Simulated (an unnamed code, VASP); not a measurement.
# Ti2CSO (Ti2COS MXene bilayer, like faces together): VASP beside the unnamed code

One calculation is typed for both programs; each brings its own data sets. How far apart do they land? Of the first pair: The structure shown is the start of the unnamed-code relaxation below; VASP solves that cell, so the two are compared at the walk's first step.

Method: plane waves, with VASP 6.6.1 beside it; PBEsol with D3(BJ), in the unnamed code.

## Step 1: The starting structure

The cell holds 10 atoms: 2 S, 4 Ti, 2 C and 2 O. Cell: a = 3.100 Å, b = 3.100 Å, c = 57.952 Å, α = 90.0°, β = 90.0°, γ = 120.0°. Vacuum lies along c.

## Step 2: unnamed code: relaxation, PBEsol with D3(BJ)

The unnamed code runs on its default PAW (the set named soft_2) files.

The two programs are compared at the cell with which this relaxation starts, whose forces are those of its first step.

Contents of input.yaml:

```yaml
crystal:
  lattice:
    - [3.10024, 0.0, 0.0]
    - [-1.55012, 2.6848865978, 0.0]
    - [0.0, 0.0, 57.9515522398]
  atoms:
    - { symbol: S, position: [0.3333333333, 0.6666666667, 0.3839413983] }
    - { symbol: Ti, position: [0.6666666667, 0.3333333333, 0.4138107259], spin: 1.0 }
    - { symbol: C, position: [0.0, 0.0, 0.4349192564] }
    - { symbol: Ti, position: [0.3333333333, 0.6666666667, 0.4560277869], spin: 1.0 }
    - { symbol: O, position: [0.6666666667, 0.3333333333, 0.4749790999] }
    - { symbol: S, position: [0.6666666667, 0.3333333333, 0.6160586017] }
    - { symbol: Ti, position: [0.0, 0.0, 0.5861892741], spin: 1.0 }
    - { symbol: C, position: [0.3333333333, 0.6666666667, 0.5650807436] }
    - { symbol: Ti, position: [0.6666666667, 0.3333333333, 0.5439722131], spin: 1.0 }
    - { symbol: O, position: [0.0, 0.0, 0.5250209001] }
  periodic: [true, true, false]
magnetization:
  spin_polarized: true
kpoints:
  mp_grid: { grid: [12, 12, 1] }
hamiltonian:
  xc: pbesol
  dispersion: d3bj
scf:
  occupations: { method: fermi_dirac, width: 0.05 }
  convergence: { dr2_threshold: 1.0e-09 }
relax:
  f_tol: 0.004
  max_steps: 90
  cell: {}
output:
  write_potential: true
  write_density: true
  volumetric_format: npy
```

On the command line:

```sh
$ dft run input.yaml --threads 4 --pin off --max-ram 6144MiB --backend cpu --events-out ev --progress --plain --runs-dir out
```

Numbers of over 12 decimals in the logs are rounded to 6 here.

What it wrote:

```text
Warning: relax.cell: scf.convergence.dr2_threshold = 1e-9 eV is looser than the 1.81826346681e-10 eV advised for a relaxation that steers and ends on the stress (1e-10 eV for each atom of the cell: 10, times the square of relax.cell.stress_2d_tol = 0.05 N/m over 23.5 Å (the atoms' height at the walk's start and 5 Å past either face), 2.132e-2 GPa, over a crystal's default 0.05). What an SCF threshold leaves in a stress goes as its square root, and in the free energy as the threshold itself, and one threshold admits the most on a small cell: [figures from the program's tests cut] Set scf.convergence.dr2_threshold to 1.81826346681e-10 eV or tighter. [rest of the remark cut]
Engine: dft, x86_64-unknown-linux-gnu
Pseudopotentials: kind: paw
Pseudopotential: S, paw, valence charge 6, recommended cutoff 420 eV (normal), S.paw
Pseudopotential: Ti, paw, valence charge 12, recommended cutoff 420 eV (normal), Ti.paw
Pseudopotential: C, paw, valence charge 4, recommended cutoff 420 eV (normal), C.paw
Pseudopotential: O, paw, valence charge 6, recommended cutoff 420 eV (normal), O.paw
Functional definition: PBEsol
  exchange = pbesol_x
  correlation = pbesol_c
Crystal: 10 atoms, lattice volume = 482.377 Å³
Basis set: ecut = 420 eV, 9373 PW (Γ), exchange–correlation on 48×48×800 points (8 copies of the dense FFT grid, shifted against one another)
Bands: 52, of which v1, the nominal top of the filled ones, is band 40 counted from 1 (39 counted from 0)
Symmetry: 6 space group operations
Space group: P3m1 (ITA 156), of the structure as read, at distance tolerance 7.8e-5 Å
Magnetic group: BNS 156.49 (UNI 1279), of the structure as read, at distance tolerance 7.8e-5 Å
k-points: 19 of 144 (time reversal used)
Non-local potential: S, projectors of the file, l = 0: 2, l = 1: 2, l = 2: 2
Non-local potential: Ti, projectors of the file, l = 0: 3, l = 1: 2, l = 2: 3, l = 3: 1
Non-local potential: C, projectors of the file, l = 0: 2, l = 1: 2, l = 2: 1
Non-local potential: O, projectors of the file, l = 0: 2, l = 1: 2, l = 2: 1
PAW form: soft (Blöchl's): semilocal exchange-correlation on the pseudo side does not see the compensation charge
PAW frozen core: S, regenerated for the run's functional, and the local potential with it (the file was generated under x = pbe(κ = 0.804, μ = 0.219515), c = pbe(β = 0.066725))
PAW frozen core: Ti, regenerated for the run's functional, and the local potential with it (the file was generated under x = pbe(κ = 0.804, μ = 0.219515), c = pbe(β = 0.066725))
PAW frozen core: C, regenerated for the run's functional, and the local potential with it (the file was generated under x = pbe(κ = 0.804, μ = 0.219515), c = pbe(β = 0.066725))
PAW frozen core: O, regenerated for the run's functional, and the local potential with it (the file was generated under x = pbe(κ = 0.804, μ = 0.219515), c = pbe(β = 0.066725))
PAW one-centre angular grid: S, 110 points (default); XC on 64 Gauss nodes
PAW one-centre angular grid: Ti, 590 points (default); XC on 64 Gauss nodes
PAW one-centre angular grid: C, 110 points (default); XC on 64 Gauss nodes
PAW one-centre angular grid: O, 110 points (default); XC on 64 Gauss nodes
Initial density: superposition of atomic densities (neutral atoms: chi_scale 0, normalization atom)
Starting moments: Σ|m| = 4 μB on 4 of 10 sites
Initial wavefunctions: pseudopotential atomic-orbital guess
Functional: x = pbesol(κ = 0.804, μ = 0.123457), c = pbesol(β = 0.046)
SCF iter   1: F=—  HF=-13302.976190 eV  |F-HF|=—  |Δ(HF+E_count)|=         —  Δρ=4.67e-2 (↑4.67e-2 ↓3.51e-2)  dr2=6.42e1  dr2_m=9.84e-1  M=1.444 μB ∫|m|=1.787 μB  β_m=0.30  ethr=3.10e-3  ⟨swp⟩=10.9  Hψ=11736  notcnv=0
Mixer restart at iter 1: flushing history
preconditioner: auto → LDOS  [metal: Δε(μ)=0.031 eV  Ē_g=9.003 eV  σ=0.050 eV  W_gap=0.16  n_scr=36 (ndim 8)  ℏωp=11.7 eV  f_vac=0.703  D(μ)=5.13/eV (n_scr^D=24)]
spin=Collinear: LDOS preconditioning applied to the charge; magnetization (m = ρ↑ − ρ↓) channel mixes plain (no charge-response kernel on spin).
SCF iter   2: F=—  HF=-13294.513034 eV  |F-HF|=—  |Δ(HF+E_count)|=    8.46e0  Δρ=2.46e-2 (↑2.46e-2 ↓1.62e-2)  dr2=1.59e1  dr2_m=5.44e-1  M=1.070 μB ∫|m|=1.532 μB  β_m=0.43  ethr=3.10e-3  ⟨swp⟩=4.9  Hψ=5637  notcnv=0  defer=186
[...]
SCF 12 converged in 6 iterations: F = -13294.126343 eV  dr2 = 4.35e-10
relax step  12: F+E_penalty+E_count = -13294.12634290 eV  Δ(F+E_penalty+E_count) = +1.626e-4 eV  max|allowed force component| = 2.375e-3 eV/Å  Δτ_max = 0.0000 Å  P = -0.007 N/m  Ω = 466.158 Å³  fix = [c, alpha, beta]  reactions: c -0.000 N/m  stress off target by 6.91e-3 N/m on what of the cell is left free  SCF on the basis re-selected at this cell (its energy is not comparable with the rows above)  (6 SCF iters)
basis re-selected at this cell: Δ(F+E_penalty+E_count) = +1.626e-4 eV, ΔP = -0.002 N/m vs the last step (what re-selecting the basis moved, of the pressure what is left beyond the Pulay correction that the steps carried, after the strain that the cell walked since its last selection, with what the two solves' SCF thresholds leave and, on support functions, any second-order correction that the steps lacked; it is no m [...]
WARN: The output density's exchange-correlation potential varies sharply where the density is thin. Do not read a vacuum level from v_tot or v_xc, or from such a field of the output density. On a cell that repeats whose density bears no net charge and no dipole along the vacuum's axis use v_es (v_loc + v_h of the components); under efield.dipole_correction with no amplitude use v_es + v_field, which holds any externa [...]
SCF converged after 6 iterations
Magnetization: 0.0000 μB (40.0000 up, 40.0000 down)
Absolute magnetization: 0.0000 μB (∫|ρ↑−ρ↓|, with the PAW one-centre terms)
Spin contamination: 0.0000 ħ² per cell (⟨S²⟩ above its minimum at these occupations)
Per-site moments (μB) at R_I (Å): [(1.2302002879979618e-8, 0.980462), (-1.5829984894447468e-8, 0.873469), (1.207568150074932e-8, 0.873469), (-1.0108551963975966e-8, 0.811484), (1.533336963681219e-8, 0.811484), (-1.984163689628486e-9, 0.980589), (2.6416110368500574e-9, 0.872425), (6.519791534385248e-9, 0.872425), (-1.4401707809355638e-8, 0.806847), (3.0773150656721666e-8, 0.806847)]
Free energy (F): -13294.126343 eV
Harris-Foulkes:  -13294.126343 eV  (|F-HF|=8.69e-10)
Internal energy: -13294.108020 eV  (E = F + TS)
E sigma→0 (E₀):  -13294.117182 eV
Entropy (-TS):   -0.018323 eV (-1.832 meV/atom)
Fermi energy:    -5.976042 eV
--- Per-component energies (eV) ---
  E_band       = -2020.853842
  E_kinetic    = 1839.876490
  E_local      = -733268.448089  (includes V_loc(G=0)·N_el)
  E_nonlocal   = 233.230905
  E_hartree    = 365459.920260
  E_xc         = -828.551308
  E_vxc        = -977.553594  (∫ρ·V_xc dr)
  E_paw        = -5747.723084  (= ΣΔE_a)
  E_vpaw       = -767.810785  (= ΣTr[D̂ρ^β])
  E_aug_tail   = 0.005443  (compensation charges beyond the density's cutoff)
  E_ewald      = 359019.678814
  E_disp       = -2.891662  (pairwise vdW)
  E_core_change = 0.794213  (= ΣΔE_core)
  E_smearing   = -0.018323  (= −TS)
  E_closure    = 0.000000  (closes the sum)
  Σ components = -13294.126343   (vs F -13294.126343, Δ=0.00e0)
--- Forces (eV/Å), atoms counted from 1 ---
  atom   1  S     -0.00000000     0.00000000    -0.00000036
  atom   2  Ti     0.00000000    -0.00000000    -0.00033229
  atom   3  C      0.00000000     0.00000000    -0.00049445
  atom   4  Ti     0.00000000    -0.00000000     0.00237524
  atom   5  O      0.00000000    -0.00000000    -0.00134646
  atom   6  S     -0.00000000     0.00000000     0.00038804
  atom   7  Ti    -0.00000000    -0.00000000     0.00111740
  atom   8  C     -0.00000000     0.00000000    -0.00059961
  atom   9  Ti    -0.00000000    -0.00000000    -0.00223512
  atom  10  O      0.00000000    -0.00000000     0.00112990
  max |Σ_I F_I| component: 2.29e-6 eV/Å
--- 2D stress c σ (N/m, compression-positive) ---
       -0.006907      -0.000000      -0.000000
       -0.000000      -0.006907      -0.000000
       -0.000000      -0.000000      -0.000000
  P = ½ c Tr σ = -0.0069 N/m
--- Band table (eV; the first three rows and the last of 38) ---
  k-point 0 ↑: bands = [... 36 lower, -5.3338, -5.3338, -5.3048, -5.3048, -4.9209, -4.9209, -4.8844, -4.8844, ... 8 higher]
  k-point 1 ↑: bands = [... 36 lower, -6.0293, -6.0014, -5.7428, -5.7169, -5.1658, -5.1370, -4.6632, -4.6309, ... 8 higher]
  k-point 2 ↑: bands = [... 36 lower, -6.8299, -6.7840, -6.1753, -6.1609, -5.4973, -5.4705, -4.5768, -4.5392, ... 8 higher]
  k-point 18 ↓: bands = [... 36 lower, -8.6593, -8.6203, -8.3233, -8.3131, -4.6911, -4.6295, -4.4437, -4.4259, ... 8 higher]
  the weakly bound empty levels are not read free of the cell's end (no_gap_told)
--- Relaxed structure (10 steps of the walk, 9 accepted, 2 SCFs on fresh bases) ---
  F+E_penalty+E_count = -13294.12634290 eV   max|allowed force component| = 2.375e-3 eV/Å   (the final SCF, on the basis selected at the relaxed cell)
  cell:  # Å, volume = 466.1576 Å³
    - [3.047674, 0, 0]
    - [-1.523837, 2.639363, 0]
    - [0, 0, 57.9515522398]
  atoms:
    - { symbol: S, position: [0.333333, 0.666667, 0.394904] }
    - { symbol: Ti, position: [0.666667, 0.333333, 0.422478] }
    - { symbol: C, position: [-6.852252634238835e-18, -2.22044604925839e-17, 0.442806] }
    - { symbol: Ti, position: [0.333333, 0.666667, 0.465292] }
    - { symbol: O, position: [0.666667, 0.333333, 0.480472] }
    - { symbol: S, position: [0.666667, 0.333333, 0.605038] }
    - { symbol: Ti, position: [-2.984624445008488e-17, -2.220446049258391e-17, 0.577456] }
    - { symbol: C, position: [0.333333, 0.666667, 0.557207] }
    - { symbol: Ti, position: [0.666667, 0.333333, 0.534544] }
    - { symbol: O, position: [-2.4983329488451793e-17, -2.2204460492583913e-17, 0.519803] }
```

Elapsed: 3.8 min, on 4 threads of AMD EPYC 9R14 (Zen 4), shared host; peak memory 1.5 GiB.

[end of part 1 of 2]

[Lines on the potential files, build, host, timing and source positions are cut from VASP's logs without a mark.]

[Logs are printed without paths, hosts, clocks, repeated set-up lines and the standing remarks that a program may print on its own settings, such as how far it seeks lower states.]

[Hosts, paths, dates, database ids (printed as entryN), source tags and the programs' standing remarks are cut or masked in the printed files.]

[VASP runs that did not converge can be left out without a line of their own.]
